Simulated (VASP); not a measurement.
All values below come from PBE GGA, VASP's PBE PAW potentials (set 64) (plane waves; VASP).

The input files of a VASP run:

File KPOINTS:
```
K-points
0
gamma
 1 1 1
0 0 0
```

POSCAR:
```
Zn atom
1
   12.0000000000     0.0000000000     0.0000000000
    0.0000000000    12.5000000000     0.0000000000
    0.0000000000     0.0000000000    13.0000000000
Zn
1
Direct
  0.0000000000   0.0000000000   0.0000000000
```

INCAR:
```
ALGO  =  All
EDIFF  =  1E-6
ENCUT  =  520
GGA  =  PE
ISMEAR  =  0
ISPIN  =  2
ISYM  =  0
LASPH  =  .TRUE.
LCHARG  =  .FALSE.
LMAXMIX  =  4
LORBIT  =  10
LREAL  =  .FALSE.
LWAVE  =  .FALSE.
MAGMOM  =  0
NELM  =  200
NUPDOWN  =  0
PREC  =  Normal
SIGMA  =  0.01
SYSTEM  =  Zn atom
```

POTCAR, in this order: Zn (PBE.64 set). Program: vasp_gam. Read from the step before: WAVECAR.

Output of the run:

File OSZICAR:
```
       N       E                     dE             d eps       ncg     rms           ort
SDA:   1    -0.110293932976E-01   -0.11029E-01    0.00000E+00    10   0.765E-08   0.000E+00
SDA:   2    -0.110294047790E-01   -0.11481E-07   -0.11440E-07    10   0.464E-07  -0.135E-07
   1 F= -.11029405E-01 E0= -.11029405E-01  d E =-.866537E-12  mag=    -0.0000
```

OUTCAR:
```
------------------------ aborting loop because EDIFF is reached ----------------------------------------
  FORCE on cell =-STRESS in cart. coord.  units (eV):
  Direction    XX          YY          ZZ          XY          YZ          ZX
  --------------------------------------------------------------------------------------
  Total       -0.0043260      0.0047047      0.0004802     -0.0000006      0.0000019      0.0000024
  in kB       -0.0035543      0.0038655      0.0003945     -0.0000005      0.0000015      0.0000019
  external PRESSURE =       0.0002352 kB  Pullay stress =       0.0000000 kB
  volume of cell :     1950.00
      direct lattice vectors                 reciprocal lattice vectors
    12.000000000  0.000000000  0.000000000     0.083333333  0.000000000  0.000000000
     0.000000000 12.500000000  0.000000000     0.000000000  0.080000000  0.000000000
     0.000000000  0.000000000 13.000000000     0.000000000  0.000000000  0.076923077
 POSITION                                       TOTAL-FORCE (eV/Angst)
 -----------------------------------------------------------------------------------
      0.00000      0.00000      0.00000        -0.000001      0.000017     -0.000005
 -----------------------------------------------------------------------------------
    total drift:                               -0.000001      0.000017     -0.000005
  FREE ENERGIE OF THE ION-ELECTRON SYSTEM (eV)
  ---------------------------------------------------
  free  energy   TOTEN  =        -0.0110294048 eV

  energy  without entropy=       -0.0110294048  energy(sigma->0) =       -0.01102940

 total charge

# of ion       s       p       d       tot
------------------------------------------
    1        0.879   0.000   9.739  10.618

 magnetization (x)

# of ion       s       p       d       tot
------------------------------------------
    1       -0.000   0.000   0.000   0.000
```
(Selected blocks of OUTCAR.)

The atom is in its closed-shell ground state, with the 3d and 4s shells full and no moment.

The cell is a free atom in a box.
